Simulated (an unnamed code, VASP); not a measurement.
**Si27HC26 (V_C-H) in two plane-wave programs**

One calculation is typed for both programs; each brings its own data sets. How far apart do they land? Of the first pair: The structure shown is the start of the unnamed-code relaxation below; VASP solves that cell, so the two are compared at the walk's first step.

Calculated with the unnamed code; plane waves, with VASP 6.6.1 beside it; r2SCAN.

## 1. The starting structure

The cell holds 54 atoms: 27 Si, 26 C and 1 H. Cell: a = 9.242 Å, b = 9.242 Å, c = 9.242 Å, α = 60.0°, β = 60.0°, γ = 60.0°. It derives from SiC (SiC (F-43m)). Nearest the centre at fractional (0.417, 0.417, 0.417): H54 at 0.23 Å, Si15 at 1.89 Å, Si17 at 1.89 Å, Si14 at 1.91 Å, Si23 at 1.93 Å, C35 at 3.04 Å, C39 at 3.05 Å, C33 at 3.07 Å. The cell carries charge +3.

Structure file:

```
Si C H
1.0
     0.00000    6.53489    6.53489
     6.53489    0.00000    6.53489
     6.53489    6.53489    0.00000
Si C H
27 26 1
Direct
  0.00577 0.00101 0.99741
  0.00420 0.99402 0.33288
  0.00552 0.00151 0.66389
  0.99747 0.33559 0.00498
  0.00474 0.32779 0.33215
  0.99783 0.33791 0.66159
  0.99564 0.66346 0.00436
  0.00410 0.67021 0.32962
  0.00445 0.66117 0.66519
  0.32987 0.00417 0.99585
  0.32788 0.00276 0.33764
  0.33461 0.99429 0.66619
  0.32777 0.33284 0.00515
  0.33712 0.32722 0.33305
  0.33858 0.32778 0.66716
  0.32687 0.66746 0.00296
  0.33934 0.66717 0.33083
  0.32702 0.66855 0.66725
  0.66906 0.00341 0.99361
  0.67283 0.99834 0.33303
  0.66508 0.00107 0.66169
  0.67132 0.33378 0.00089
  0.67249 0.32927 0.33426
  0.66836 0.32683 0.67002
  0.66562 0.66330 0.00647
  0.66191 0.66800 0.33128
  0.66851 0.67196 0.66403
  0.07783 0.08169 0.08675
  0.07996 0.08837 0.41264
  0.07917 0.08032 0.75538
  0.08448 0.41500 0.07838
  0.08102 0.41292 0.42292
  0.08704 0.41763 0.75173
  0.08082 0.74508 0.08658
  0.08563 0.74360 0.42012
  0.08851 0.74524 0.75191
  0.41875 0.08698 0.07697
  0.41217 0.08124 0.41748
  0.41197 0.08894 0.74803
  0.41454 0.41296 0.08283
  0.42238 0.41790 0.74683
  0.42191 0.74724 0.07890
  0.42210 0.74669 0.41841
  0.41088 0.75131 0.74966
  0.74857 0.08961 0.08255
  0.75478 0.07754 0.41808
  0.75396 0.08239 0.75282
  0.74762 0.42178 0.07858
  0.75128 0.41068 0.42126
  0.74656 0.41433 0.75639
  0.74763 0.75586 0.07909
  0.75585 0.74554 0.41730
  0.74903 0.74703 0.74744
  0.40512 0.41015 0.44697
```

## 2. The unnamed code: relaxation, r2SCAN

The unnamed code runs on its PAW soft_1 files.

The two programs are compared at the cell with which this relaxation starts, whose forces are those of its first step.

input.yaml

```yaml
crystal:
  lattice:
    - [0.0, 2.17829624, 2.17829624]
    - [2.17829624, 0.0, 2.17829624]
    - [2.17829624, 2.17829624, 0.0]
  atoms:
    - { symbol: Si, position: [0.0, 0.0, 0.0] }
    - { symbol: C, position: [0.25, 0.25, 0.25] }
  supercell: [3, 3, 3]
  defects:
    - { vacancy: 27 }
    - { interstitial: { symbol: H, position: [0.408371, 0.408371, 0.441553] } }
total_charge: 3
basis:
  ecutwfc: 500
  xc_grid: 2
hamiltonian:
  xc: r2scan
  pseudopotentials: { kind: paw, paw: { folder: soft_1 } }
kpoints:
  mp_grid: { grid: [2, 2, 2], shift: [0.5, 0.5, 0.5] }
magnetization:
  spin_polarized: true
  initial_magnetization: 2
  spin_locking: { lock_magnetization: hard }
scf:
  occupations: { method: fixed }
  max_iter: 100
output:
  forces: true
  charged_corrections:
    epsilon: 7.06
    static_epsilon: 10.43
    defect_position: [0.416667, 0.416667, 0.416667]
relax:
  f_tol: 0.02
  max_steps: 80
  random_displacement: { amplitude: 0.05, seed: 642 }
checkpoint:
  write: "../qp3_M2.relax.run"
  compress: false
  write_wavefunctions: true
  write_every: 100000
```

The run is started by

```console
$ dft run input.yaml --threads 4 --pin off --max-ram 7536MiB --backend cpu --events-out ev --progress --plain --runs-dir out
```

Numbers of over 12 decimals in the logs are rounded to 6 here.

Log:

```text
Warning: This run holds its total moment fixed (magnetization.spin_locking.lock_magnetization: hard) and mixes its density by anderson or broyden (scf.mixing.algorithm, typed or taken by auto). Slabs with a fixed moment have converged under broyden above another state at the same moment, at the default mixing steps and at smaller ones, and under scf.lower_state_search: standard, light or off a state that such a mixer [...]
Engine: dft, aarch64-unknown-linux-gnu
Pseudopotentials: kind: paw
Pseudopotential: Si, paw, valence charge 4, recommended cutoff 500 eV (meta_gga), soft_1/Si.paw
Pseudopotential: C, paw, valence charge 4, recommended cutoff 500 eV (meta_gga), soft_1/C.paw
Pseudopotential: H, paw, valence charge 1, recommended cutoff 500 eV (meta_gga), soft_1/H.paw
Functional definition: r2SCAN
  parameter k0 = 0.174
  parameter k1 = 0.065
  parameter a1 = 4.9479
  exchange = r2scan_x(k0 = k0, k1 = k1, a1 = a1)
  correlation = r2scan_c
Crystal: 54 atoms, lattice volume = 558.142 Å³
Basis set: ecut = 500 eV, 14163 PW (Γ), exchange–correlation on 144×144×144 points (8 copies of the dense FFT grid, shifted against one another)
Bands: 160, of which v1, the nominal top of the filled ones, is band 105 counted from 1 (104 counted from 0)
Symmetry: 1 space group operations
k-points: 4 of 8 (time reversal used)
Non-local potential: Si, projectors of the file, l = 0: 2, l = 1: 2, l = 2: 1
Non-local potential: C, projectors of the file, l = 0: 2, l = 1: 2, l = 2: 1
Non-local potential: H, projectors of the file, l = 0: 2, l = 1: 1
PAW form: soft (Blöchl's): semilocal exchange-correlation on the pseudo side does not see the compensation charge
PAW frozen core: Si, regenerated for the run's functional (the file was generated under x = pbe(κ = 0.804, μ = 0.219515), c = pbe(β = 0.066725))
PAW frozen core: C, regenerated for the run's functional (the file was generated under x = pbe(κ = 0.804, μ = 0.219515), c = pbe(β = 0.066725))
PAW one-centre angular grid: Si, 302 points (default); XC on 160 Gauss nodes
PAW one-centre angular grid: C, 302 points (default); XC on 219 of its mesh's 2255 points in the sphere
PAW one-centre angular grid: H, 302 points (default); XC on 160 Gauss nodes
Initial density: superposition of atomic densities (chi_scale 0.1, normalization cell)
Starting moments: Σ|m| = 2 μB on 54 of 54 sites
Initial wavefunctions: pseudopotential atomic-orbital guess
Functional: x = r2scan, c = r2scan; τ floored in thin density (d = 2e-4 eV/Å³)
SCF iter   1: F=—  HF=-23894.809539 eV  |F-HF|=—  |Δ(HF+E_count)|=         —  Δρ=7.46e-2 (↑7.46e-2 ↓7.41e-2)  dr2=1.64e2  dr2_τ=3.71e0  dr2_m=3.19e-2  M=2.000 μB ∫|m|=2.000 μB  β_m=1.20  ethr=3.10e-3  ⟨swp⟩=4.4  Hψ=4464  notcnv=0  defer=415
preconditioner: auto → Resta (q_TF=auto, 2.318 Å⁻¹)  ε∞=3.8  [insulator: Δε(μ)=0.053 eV  Ē_g=13.626 eV  n_scr=112 (ndim 8)  ℏωp=22.8 eV  f_vac=0.000  ε∞_Penn≈3.8]
spin=Collinear: Resta preconditioning applied to the charge; magnetization (m = ρ↑ − ρ↓) channel mixes plain (no charge-response kernel on spin).
SCF iter   2: F=—  HF=-23862.056339 eV  |F-HF|=—  |Δ(HF+E_count)|=    3.28e1  Δρ=4.26e-2 (↑4.26e-2 ↓4.24e-2)  dr2=5.16e1  dr2_τ=2.18e-1  dr2_m=2.24e-3  M=2.000 μB ∫|m|=2.089 μB  β_m=1.20  ethr=3.10e-3  ⟨swp⟩=3.0  Hψ=2244  notcnv=0  defer=419  κ⁻¹=1.0e0(r=1)
SCF iter   3: F=—  HF=-23852.058129 eV  |F-HF|=—  |Δ(HF+E_count)|=    1.00e1  Δρ=1.58e-2 (↑1.57e-2 ↓1.58e-2)  dr2=3.87e0  dr2_τ=1.81e-2  dr2_m=1.02e-3  M=2.000 μB ∫|m|=2.228 μB  β_m=1.20  ethr=3.10e-3  ⟨swp⟩=3.2  Hψ=2240  notcnv=0  defer=417  κ⁻¹=5.5e-2(r=2)
SCF iter   4: F=—  HF=-23852.423663 eV  |F-HF|=—  |Δ(HF+E_count)|=   3.66e-1  Δρ=1.08e-2 (↑1.08e-2 ↓1.07e-2)  dr2=1.57e0  dr2_τ=7.68e-3  dr2_m=2.99e-4  M=2.000 μB ∫|m|=2.200 μB  β_m=1.20  ethr=1.85e-3  ⟨swp⟩=2.2  Hψ=1283  notcnv=0  defer=420  κ⁻¹=3.5e-3(r=3)
SCF iter   5: F=—  HF=-23852.677738 eV  |F-HF|=—  |Δ(HF+E_count)|=   2.54e-1  Δρ=1.41e-3 (↑1.33e-3 ↓1.41e-3)  dr2=5.75e-2  dr2_τ=3.28e-4  dr2_m=7.56e-4  M=2.000 μB ∫|m|=2.150 μB  β_m=1.20  ethr=7.48e-4  ⟨swp⟩=2.6  Hψ=1447  notcnv=0  defer=424  κ⁻¹=9.0e-5(r=4)
SCF iter   6: F=—  HF=-23852.679619 eV  |F-HF|=—  |Δ(HF+E_count)|=   1.88e-3  Δρ=9.86e-4 (↑9.31e-4 ↓9.86e-4)  dr2=1.74e-2  dr2_τ=1.05e-4  dr2_m=4.22e-5  M=2.000 μB ∫|m|=2.167 μB  β_m=1.20  ethr=2.74e-5  ⟨swp⟩=2.6  Hψ=1611  notcnv=0  defer=424  κ⁻¹=8.5e-5(r=5)
[...]
k-point 2 ↑: bands = [... 101 lower, 8.3310, 8.4588, 8.6296, 8.8223, 10.0436, 11.0353, 11.4180, 11.7400, ... 51 higher]
  k-point 3 ↓: bands = [... 101 lower, 8.3805, 8.5250, 8.6733, 8.9100, 10.8291, 11.6397, 11.7417, 12.0142, ... 51 higher]
--- Relaxed structure (12 steps of the walk, 11 accepted, 0 SCFs on fresh bases) ---
  F+E_penalty+E_count = -23855.53411426 eV   max|allowed force component| = 1.032e-2 eV/Å
  atoms:
    - { symbol: Si, position: [0.00197612, -0.00217415, -0.000661529] }
    - { symbol: C, position: [0.084589, 0.081298, 0.082771] }
    - { symbol: Si, position: [0.00231578, -0.00122189, 0.332363] }
    - { symbol: C, position: [0.084378, 0.081440, 0.416459] }
    - { symbol: Si, position: [0.00107542, -0.00131435, 0.666896] }
    - { symbol: C, position: [0.084214, 0.081802, 0.749436] }
    - { symbol: Si, position: [0.00227167, 0.330899, 0.000230027] }
    - { symbol: C, position: [0.084379, 0.414923, 0.082975] }
    - { symbol: Si, position: [0.00244019, 0.330360, 0.331955] }
    - { symbol: C, position: [0.087668, 0.414811, 0.416307] }
    - { symbol: Si, position: [0.00141521, 0.330734, 0.666685] }
    - { symbol: C, position: [0.080916, 0.417195, 0.750026] }
    - { symbol: Si, position: [0.00107456, 0.665346, 0.000232644] }
    - { symbol: C, position: [0.084226, 0.747957, 0.083248] }
    - { symbol: Si, position: [0.00145541, 0.665117, 0.332219] }
    - { symbol: C, position: [0.081084, 0.748334, 0.418698] }
    - { symbol: Si, position: [-0.00233922, 0.667527, 0.669105] }
    - { symbol: C, position: [0.083106, 0.748883, 0.750395] }
    - { symbol: Si, position: [0.333841, -0.00076144, 0.000569262] }
    - { symbol: C, position: [0.417920, 0.081283, 0.082780] }
    - { symbol: Si, position: [0.334007, -0.00138311, 0.332197] }
    - { symbol: C, position: [0.420263, 0.077785, 0.416867] }
    - { symbol: Si, position: [0.333740, -0.00125031, 0.666858] }
    - { symbol: C, position: [0.417201, 0.085998, 0.745799] }
    - { symbol: Si, position: [0.334022, 0.330667, 0.000136355] }
    - { symbol: C, position: [0.420269, 0.415433, 0.079177] }
    - { symbol: Si, position: [0.332516, 0.319538, 0.320926] }
    - { symbol: Si, position: [0.323533, 0.332359, 0.687255] }
    - { symbol: C, position: [0.418121, 0.417261, 0.750036] }
    - { symbol: Si, position: [0.333758, 0.665386, 0.000145713] }
    - { symbol: C, position: [0.417270, 0.744340, 0.087344] }
    - { symbol: Si, position: [0.323655, 0.685882, 0.333559] }
    - { symbol: C, position: [0.418163, 0.748343, 0.418778] }
    - { symbol: Si, position: [0.333071, 0.667392, 0.669006] }
    - { symbol: C, position: [0.417133, 0.749572, 0.750935] }
    - { symbol: Si, position: [0.668912, -0.0023144, -0.000780408] }
    - { symbol: C, position: [0.751567, 0.080773, 0.082211] }
    - { symbol: Si, position: [0.670594, -0.00513572, 0.331412] }
    - { symbol: C, position: [0.751785, 0.077525, 0.416760] }
    - { symbol: Si, position: [0.668079, -0.00128462, 0.666881] }
    - { symbol: C, position: [0.750609, 0.081574, 0.749266] }
    - { symbol: Si, position: [0.670595, 0.329955, -0.00369818] }
    - { symbol: C, position: [0.751823, 0.415333, 0.078905] }
    - { symbol: Si, position: [0.693470, 0.319653, 0.321011] }
    - { symbol: C, position: [0.747937, 0.414696, 0.416207] }
    - { symbol: Si, position: [0.668537, 0.330656, 0.666535] }
    - { symbol: C, position: [0.751825, 0.414878, 0.747429] }
    - { symbol: Si, position: [0.668157, 0.665453, 7.356227624377709e-5] }
    - { symbol: C, position: [0.750629, 0.747783, 0.083031] }
    - { symbol: Si, position: [0.668615, 0.664973, 0.332141] }
    - { symbol: C, position: [0.751838, 0.745997, 0.416268] }
    - { symbol: Si, position: [0.668055, 0.664962, 0.666413] }
    - { symbol: C, position: [0.748225, 0.749289, 0.750672] }
    - { symbol: H, position: [0.367517, 0.464417, 0.466997] }
```

The job ended after 11 min (4 threads of Arm Neoverse V1, shared host; peak memory 3.2 GiB).

Reading the cycles: dr2 is the Hartree energy of the density residual (eV), the measure of convergence; HF is the Harris–Foulkes estimate of the energy, which meets the free energy F at convergence.

## 3. VASP: single point, r2SCAN, start cell, pair 1

The same cell, functional and mesh now go to VASP, with its own data sets.

Lines of VASP's logs that name or quote its potential files are left out.

INCAR

```
SYSTEM = Si27HC26
PREC = Accurate
ENCUT = 580
EDIFF = 1E-06
NELM = 200
ISMEAR = 0
SIGMA = 0.01
LREAL = Auto
ALGO = Normal
METAGGA = R2SCAN
LASPH = .TRUE.
NELECT = 210
NBANDS = 144
ISPIN = 2
MAGMOM = 0 0.01 0 0.01 0.01 0 0 0 0 0 0.01 0 0.01 0.05 0.01 0 0.01 0 0 0 0 0 0.05 0 0 0 0 0.03 0.02 0.04 0.02 0.02 0.02 0.04 0.02 0.04 0.03 0.03 0.02 0.03 0.03 0.02 0.03 0.03 0.04 0.03 0.04 0.03 0.02 0.03 0.04 0.03 0.03 0.05
LORBIT = 11
LWAVE = .FALSE.
LCHARG = .FALSE.
ISIF = 2
ISYM = 0
NUPDOWN = 2
GGA_COMPAT = .FALSE.
LMIXTAU = .TRUE.
KPAR = 4
```

POSCAR

```
Si27HC26
1.0
    0.0000000000      6.5348887282      6.5348887282
    6.5348887282      0.0000000000      6.5348887282
    6.5348887282      6.5348887282      0.0000000000
Si C H
27 26 1
Direct
    0.0057678870      0.0010100402      0.9974116621
    0.0041955573      0.9940227750      0.3328781239
    0.0055194513      0.0015112729      0.6638850607
    0.9974729486      0.3355901058      0.0049841706
    0.0047449163      0.3277914268      0.3321511031
    0.9978270479      0.3379116450      0.6615932084
    0.9956404001      0.6634634009      0.0043632725
    0.0040979275      0.6702084277      0.3296173186
    0.0044454468      0.6611720076      0.6651864601
    0.3298662134      0.0041696196      0.9958482843
    0.3278754374      0.0027615619      0.3376388783
    0.3346080692      0.9942933229      0.6661872422
    0.3277687026      0.3328428517      0.0051492843
    0.3371209659      0.3272228631      0.3330523427
    0.3385753900      0.3277846937      0.6671569603
    0.3268694524      0.6674552056      0.0029649319
    0.3393356937      0.6671677486      0.3308279743
    0.3270195697      0.6685453543      0.6672542841
    0.6690566866      0.0034116878      0.9936092255
    0.6728307371      0.9983428945      0.3330347448
    0.6650786541      0.0010710205      0.6616935926
    0.6713180105      0.3337794400      0.0008948125
    0.6724946947      0.3292717121      0.3342555766
    0.6683596587      0.3268292834      0.6700208959
    0.6656181430      0.6632955327      0.0064707299
    0.6619112704      0.6679998209      0.3312831465
    0.6685091639      0.6719574246      0.6640253844
    0.0778296343      0.0816933573      0.0867526631
    0.0799609636      0.0883684519      0.4126390077
    0.0791718148      0.0803245506      0.7553828696
    0.0844819281      0.4149965076      0.0783837371
    0.0810249450      0.4129178188      0.4229212026
    0.0870387429      0.4176305999      0.7517261126
    0.0808191267      0.7450830768      0.0865831116
    0.0856325216      0.7436045512      0.4201226852
    0.0885135194      0.7452449770      0.7519093598
    0.4187512005      0.0869756967      0.0769677222
    0.4121699867      0.0812449947      0.4174813242
    0.4119686060      0.0889424479      0.7480292631
    0.4145430952      0.4129631142      0.0828309436
    0.4223816372      0.4179033666      0.7468318441
    0.4219071073      0.7472443990      0.0788972883
    0.4221034381      0.7466912143      0.4184107968
    0.4108773097      0.7513106503      0.7496627263
    0.7485733428      0.0896086413      0.0825477713
    0.7547765854      0.0775385812      0.4180782740
    0.7539565255      0.0823949760      0.7528183271
    0.7476217581      0.4217819330      0.0785756302
    0.7512750720      0.4106830447      0.4212599655
    0.7465625970      0.4143280188      0.7563933688
    0.7476343826      0.7558616077      0.0790877277
    0.7558457696      0.7455429163      0.4173025913
    0.7490292802      0.7470313884      0.7474404237
    0.4051173035      0.4101487587      0.4469657589
```

KPOINTS

```
Points of the shifted mesh
8
Reciprocal
 0.2500000000  0.2500000000  0.2500000000 1
 0.2500000000  0.2500000000  0.7500000000 1
 0.2500000000  0.7500000000  0.2500000000 1
 0.2500000000  0.7500000000  0.7500000000 1
 0.7500000000  0.2500000000  0.2500000000 1
 0.7500000000  0.2500000000  0.7500000000 1
 0.7500000000  0.7500000000  0.2500000000 1
 0.7500000000  0.7500000000  0.7500000000 1
```

PAW data sets: Si, C and H (PBE family, release 64).

The run is started by

```console
$ mpirun -np 8 vasp_std
```

Log:

```text
[banner, memory and clock lines left out]
running    8 mpi-ranks, on    1 nodes
[...]
|                                                                             |
|           W    W    AA    RRRRR   N    N  II  N    N   GGGG   !!!           |
|           W    W   A  A   R    R  NN   N  II  NN   N  G    G  !!!           |
|           W    W  A    A  R    R  N N  N  II  N N  N  G       !!!           |
|           W WW W  AAAAAA  RRRRR   N  N N  II  N  N N  G  GGG   !            |
|           WW  WW  A    A  R   R   N   NN  II  N   NN  G    G                |
|           W    W  A    A  R    R  N    N  II  N    N   GGGG   !!!           |
|                                                                             |
|     For optimal performance we recommend to set                             |
|       NCORE = 2 up to number-of-cores-per-socket                            |
|     NCORE specifies how many cores store one orbital (NPAR=cpu/NCORE).      |
|     This setting can greatly improve the performance of VASP for DFT.       |
[...]
DAV:   5    -0.610974703489E+03   -0.43341E-01   -0.43280E-01  5520   0.155E+00BRMIX: very serious problems
 the old and the new charge density differ
 old charge density:   213.00000 new  210.00000
BRMIX: very serious problems
 the old and the new charge density differ
 old charge density:   213.00000 new  210.00000
BRMIX: very serious problems
 the old and the new charge density differ
 old charge density:   213.00000 new  210.00000
BRMIX: very serious problems
 the old and the new charge density differ
 old charge density:   213.00000 new  210.00000
    0.467E+01
DAV:   6    -0.552728157015E+03    0.58247E+02   -0.13837E+02  5312   0.235E+01    0.264E+01
DAV:   7    -0.527056704389E+03    0.25671E+02   -0.11453E+01  5504   0.869E+00    0.108E+01
DAV:   8    -0.530702605382E+03   -0.36459E+01   -0.12415E+01  5248   0.875E+00    0.611E+00
DAV:   9    -0.532697886402E+03   -0.19953E+01   -0.29216E+00  5048   0.512E+00    0.219E+00
[...]
DAV:  20    -0.533820950765E+03   -0.12517E-04   -0.42482E-06  4968   0.702E-03    0.294E-03
DAV:  21    -0.533820953069E+03   -0.23048E-05   -0.12998E-06  2688   0.357E-03    0.365E-03
DAV:  22    -0.533820952913E+03    0.15640E-06   -0.16641E-07  2688   0.122E-03
   1 F= -.53382095E+03 E0= -.53382073E+03  d E =-.445896E-03  mag=     2.0000
```

Parts of OUTCAR (step 3):

```text
  FREE ENERGIE OF THE ION-ELECTRON SYSTEM (eV)
  ---------------------------------------------------
  free  energy   TOTEN  =      -533.8209529130 eV

  energy  without entropy=     -533.8205070166  energy(sigma->0) =     -533.82072996

 magnetization (x)
# of ion       s       p       d       tot
------------------------------------------
    1       -0.002   0.002   0.000  -0.000
    2        0.005   0.003   0.000   0.008
    3       -0.001  -0.000   0.000  -0.002
    4        0.004   0.003   0.000   0.007
    5        0.003   0.002   0.000   0.005
    6       -0.001   0.003   0.000   0.002
    7       -0.001  -0.001   0.000  -0.002
    8       -0.001   0.003   0.000   0.002
    9       -0.000   0.003   0.000   0.002
   10        0.005   0.005   0.000   0.010
   11        0.004   0.003   0.000   0.007
   12       -0.001   0.007   0.000   0.006
   13        0.003   0.002   0.000   0.005
[...]
--------------------------------------------------
tot          0.156   0.896   0.000   1.052
```

The run ends at a pressure of -9.10 GPa, with forces up to 3.5 eV/Å.

## 4. Side by side

Known differences besides the potentials themselves: VASP starts from the moments at which the unnamed code ended; VASP keeps PBE cores, the unnamed code makes them for the functional; fixed occupations in the unnamed code, narrow Gaussian smearing in VASP; the cutoff is 500 eV in the unnamed code and 580 eV in VASP (PREC = Accurate, projectors in real space). Total energies have different zeros and are not compared.

Forces on 10 of the 54 atoms, those with the largest forces and the largest differences (eV/Å; atoms numbered as in POSCAR):

```tsv
atom	unnamed code x, y, z	VASP x, y, z
Si1	0.269, -0.569, -1.743	0.241, -0.490, -1.745
Si6	1.201, 1.733, -1.086	1.174, 1.768, -1.112
Si14	-1.240, -2.145, -1.542	-1.220, -2.146, -1.551
Si15	3.233, 0.942, -0.938	3.230, 0.922, -0.962
Si17	1.660, -1.815, 1.260	1.665, -1.830, 1.246
Si20	-0.783, -0.843, -0.801	-0.773, -0.760, -0.811
Si23	-1.852, 1.075, 1.486	-1.916, 1.063, 1.484
Si25	-0.510, -1.376, 1.827	-0.587, -1.376, 1.811
Si26	-0.309, 1.791, 1.451	-0.303, 1.826, 1.428
Si27	-0.702, -0.227, -1.679	-0.708, -0.129, -1.712
```

The forces differ by 29 meV/Å r.m.s., which is 2.9 % of the r.m.s. force of 0.996 eV/Å (both taken over all components). Moments aren't recorded for both runs of this pair, so they may hold unlike magnetic states. The cell carries a charge of +3 e against a uniform background, so its pressure also hangs on how the neutralising background is counted, and in a defect's cell a gap may be the spacing between its levels.

## 5. The unnamed code: relaxation, r2SCAN

This run makes the geometry at which the two programs are then compared.

The structure compared here is the end of the unnamed-code relaxation.

This is the run of step 2 again, met here at its other cell.

[end of part 1 of 2]

[Lines on the potential files, build, host, timing and source positions are cut from VASP's logs without a mark.]

[Logs are printed without paths, hosts, clocks, repeated set-up lines and the standing remarks that a program may print on its own settings, such as how far it seeks lower states.]

[Hosts, paths, dates, database ids (printed as entryN), source tags and the programs' standing remarks are cut or masked in the printed files.]

[VASP runs that did not converge can be left out without a line of their own.]
